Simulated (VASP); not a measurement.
Here is a VASP 6.6.1 calculation.

Contents of INCAR:

```
  ALGO = Normal
  EDIFF = 1E-6
  ENCUT = 520
  GGA = PE
  ISIF = 2
  ISMEAR = 0
  LASPH = True
  LCHARG = True
  LELF = True
  LREAL = False
  LVHAR = True
  LWAVE = False
  NBANDS = 42
  NELM = 100
  PREC = Accurate
  SIGMA = 0.1
```

Contents of KPOINTS:

```
k-points
0
Gamma
  4 4 1
```

The input POSCAR:

```
KMg5S5O2
1.0
    3.8811560000      0.0100780000      0.0052500000
    0.0100780000      3.8836240000      0.0073200000
    0.0221860000      0.0309330000     16.4257040000
Mg S O K
5 5 2 1
Direct
    0.0374426300      0.8340622835      0.0622749619
    0.5660260699      0.3539693114      0.2137483001
    0.0699184348      0.8514862758      0.3617762775
    0.5889943150      0.3528271662      0.5076799804
    0.0507076480      0.8389409093      0.6553169190
    0.5550623807      0.3560691153      0.0695865149
    0.0757031283      0.8176473055      0.2164473060
    0.5731477617      0.3385203179      0.3574559730
    0.0839133445      0.8183628490      0.5144577084
    0.5823686607      0.3193527596      0.6551853061
    0.1575672452     -0.0079728261      0.9098211031
    0.1290174636      0.0001025357      0.8252530246
    0.6823610778      0.5177300290      0.8754856912
```

Potentials or basis: VASP PAW PBE potentials, release 64 (Mg, S, O, K_sv).

The run is started by

```sh
$ cat potpaw_PBE.64/Mg/POTCAR potpaw_PBE.64/S/POTCAR potpaw_PBE.64/O/POTCAR potpaw_PBE.64/K_sv/POTCAR > POTCAR
$ mpirun -np 1 vasp_std > vasp.out
```

(1) Estimate the band gap on the k mesh.

(2) Predict the pressure.

(3) Predict the largest force.

Answers

(1) none (metal or under the smearing width).

(2) -1.1 GPa.

(3) 1.415 eV/Å.

Caveat: the k mesh is coarse (spacing up to 0.40 Å⁻¹), so the values aren't converged; an odd number of electrons without spin polarisation forces a metal; a magnetic or distorted state may lie lower.

The PBE single point behind this (13 atoms in its input) took 3.3 min of wall time on one MPI rank of Intel Xeon Platinum 8259CL (Skylake/Cascade Lake). The host was shared, so the time is rough.
